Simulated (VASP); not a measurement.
OSZICAR of a VASP run on TiSe$_{2}$ (1T layered):

File OSZICAR:
```
       N       E                     dE             d eps       ncg     rms          rms(c)
DAV:   1     0.172978843546E+03    0.17298E+03   -0.10048E+04  3584   0.120E+03
DAV:   2    -0.537909800910E+01   -0.17836E+03   -0.17651E+03  4080   0.325E+02
DAV:   3    -0.210936851122E+02   -0.15715E+02   -0.15237E+02  5672   0.925E+01
DAV:   4    -0.214683026241E+02   -0.37462E+00   -0.37447E+00  4488   0.145E+01
DAV:   5    -0.214865538165E+02   -0.18251E-01   -0.18250E-01  5696   0.249E+00    0.119E+01
RMM:   6    -0.197973299192E+02    0.16892E+01   -0.26920E+01  4606   0.400E+01    0.918E+00
RMM:   7    -0.180731746085E+02    0.17242E+01   -0.29960E+00  4238   0.188E+01    0.398E+00
RMM:   8    -0.181476506345E+02   -0.74476E-01   -0.27096E+00  4711   0.124E+01    0.339E+00
RMM:   9    -0.179950447686E+02    0.15261E+00   -0.64967E-01  4367   0.871E+00    0.130E+00
RMM:  10    -0.179776127238E+02    0.17432E-01   -0.15894E-01  5184   0.274E+00    0.418E-01
RMM:  11    -0.179875465730E+02   -0.99338E-02   -0.12913E-01  5121   0.166E+00    0.207E-01
RMM:  12    -0.179909090330E+02   -0.33625E-02   -0.35831E-02  5339   0.116E+00    0.139E-01
RMM:  13    -0.179942949715E+02   -0.33859E-02   -0.37438E-02  5163   0.981E-01    0.129E-01
RMM:  14    -0.179954507688E+02   -0.11558E-02   -0.14271E-02  5195   0.636E-01    0.114E-01
RMM:  15    -0.179963822177E+02   -0.93145E-03   -0.10323E-02  5382   0.449E-01    0.134E-01
RMM:  16    -0.179969447927E+02   -0.56258E-03   -0.49983E-03  5020   0.349E-01    0.232E-01
RMM:  17    -0.179969230276E+02    0.21765E-04   -0.28008E-03  4952   0.314E-01    0.120E-01
RMM:  18    -0.179971697331E+02   -0.24671E-03   -0.28761E-03  4943   0.233E-01    0.109E-01
RMM:  19    -0.179972913791E+02   -0.12165E-03   -0.13900E-03  4573   0.171E-01    0.122E-01
RMM:  20    -0.179973744266E+02   -0.83048E-04   -0.12788E-03  4681   0.151E-01    0.998E-02
RMM:  21    -0.179974272313E+02   -0.52805E-04   -0.59994E-04  4100   0.108E-01    0.114E-01
RMM:  22    -0.179974669034E+02   -0.39672E-04   -0.49070E-04  3777   0.892E-02    0.113E-01
RMM:  23    -0.179975069025E+02   -0.39999E-04   -0.34714E-04  3989   0.891E-02    0.140E-01
RMM:  24    -0.179975370248E+02   -0.30122E-04   -0.26954E-04  4006   0.875E-02    0.165E-01
RMM:  25    -0.179975532758E+02   -0.16251E-04   -0.16532E-04  3595   0.663E-02    0.176E-01
RMM:  26    -0.179975547138E+02   -0.14380E-05   -0.12160E-04  3093   0.522E-02    0.168E-01
RMM:  27    -0.179975358553E+02    0.18858E-04   -0.84943E-05  4212   0.669E-02    0.133E-01
RMM:  28    -0.179975365494E+02   -0.69406E-06   -0.75051E-05  3274   0.501E-02
   1 F= -.17997537E+02 E0= -.17997773E+02  d E =-.179975E+02
       N       E                     dE             d eps       ncg     rms          rms(c)
DAV:   1    -0.181121429300E+02   -0.11461E+00   -0.78934E+00  3640   0.132E+01    0.117E+00
RMM:   2    -0.181360984384E+02   -0.23956E-01   -0.28389E-01  4045   0.339E+00    0.576E-01
RMM:   3    -0.181377678971E+02   -0.16695E-02   -0.43131E-02  4474   0.176E+00    0.329E-01
RMM:   4    -0.181374629082E+02    0.30499E-03   -0.95710E-03  4803   0.745E-01    0.275E-01
RMM:   5    -0.181375300983E+02   -0.67190E-04   -0.49336E-03  4453   0.481E-01    0.407E-02
RMM:   6    -0.181376158075E+02   -0.85709E-04   -0.13751E-03  4984   0.253E-01    0.387E-02
RMM:   7    -0.181376860716E+02   -0.70264E-04   -0.88092E-04  4621   0.155E-01    0.100E-02
RMM:   8    -0.181377155944E+02   -0.29523E-04   -0.36926E-04  4487   0.104E-01    0.101E-02
RMM:   9    -0.181377405195E+02   -0.24925E-04   -0.26021E-04  3872   0.713E-02    0.168E-02
RMM:  10    -0.181377521108E+02   -0.11591E-04   -0.13950E-04  3591   0.567E-02    0.167E-02
RMM:  11    -0.181377599173E+02   -0.78064E-05   -0.89851E-05  3316   0.482E-02
   2 F= -.18137760E+02 E0= -.18137691E+02  d E =-.140223E+00
       N       E                     dE             d eps       ncg     rms          rms(c)
DAV:   1    -0.181656878894E+02   -0.27936E-01   -0.11228E+01  3584   0.158E+01    0.145E+00
RMM:   2    -0.181998819520E+02   -0.34194E-01   -0.40431E-01  4053   0.404E+00    0.712E-01
RMM:   3    -0.182026800351E+02   -0.27981E-02   -0.62106E-02  4504   0.204E+00    0.410E-01
RMM:   4    -0.182024191141E+02    0.26092E-03   -0.13651E-02  4750   0.907E-01    0.370E-01
RMM:   5    -0.182024763222E+02   -0.57208E-04   -0.74122E-03  4479   0.580E-01    0.508E-02
RMM:   6    -0.182026187582E+02   -0.14244E-03   -0.20653E-03  4974   0.304E-01    0.459E-02
RMM:   7    -0.182027071925E+02   -0.88434E-04   -0.12551E-03  4926   0.183E-01    0.170E-02
RMM:   8    -0.182027515588E+02   -0.44366E-04   -0.50966E-04  4606   0.120E-01    0.124E-02
RMM:   9    -0.182027855063E+02   -0.33948E-04   -0.36009E-04  4025   0.854E-02    0.151E-02
RMM:  10    -0.182028069049E+02   -0.21399E-04   -0.23143E-04  3972   0.678E-02    0.314E-02
RMM:  11    -0.182028174813E+02   -0.10576E-04   -0.14163E-04  3912   0.642E-02    0.468E-03
RMM:  12    -0.182028231023E+02   -0.56210E-05   -0.71469E-05  3335   0.459E-02
   3 F= -.18202823E+02 E0= -.18202495E+02  d E =-.205287E+00
       N       E                     dE             d eps       ncg     rms          rms(c)
DAV:   1    -0.182029297741E+02   -0.11229E-03   -0.41649E-02  4960   0.961E-01    0.690E-02
RMM:   2    -0.182030401888E+02   -0.11041E-03   -0.13118E-03  3840   0.237E-01    0.495E-02
RMM:   3    -0.182030375787E+02    0.26101E-05   -0.18143E-04  4175   0.119E-01    0.236E-02
RMM:   4    -0.182030397909E+02   -0.22122E-05   -0.44844E-05  3572   0.444E-02
   4 F= -.18203040E+02 E0= -.18202735E+02  d E =-.205503E+00
```

Which electronic solver shows in the log?

It is blocked Davidson (ALGO = Normal, or the opening steps of other solvers) and then RMM-DIIS (ALGO = Fast or VeryFast). The INCAR had ALGO = Fast.

Can the final energy be trusted as converged?

The run converged. It stopped with EDIFF = 1E-5, NELM = 100, NSW = 20 and EDIFFG = -0.03 after 4 ionic steps (PBE GGA, plane waves, VASP's PBE PAW potentials (set 64)). Without a dispersion term in the relaxation, distances and binding between the weakly bound layers, chains or molecules are unreliable, and so is what depends on them.

The compound is TiSe2 in the 1T layered structure. This run relaxes the ions in a fixed cell. Symmetry was kept, so distortions that lower it aren't found.
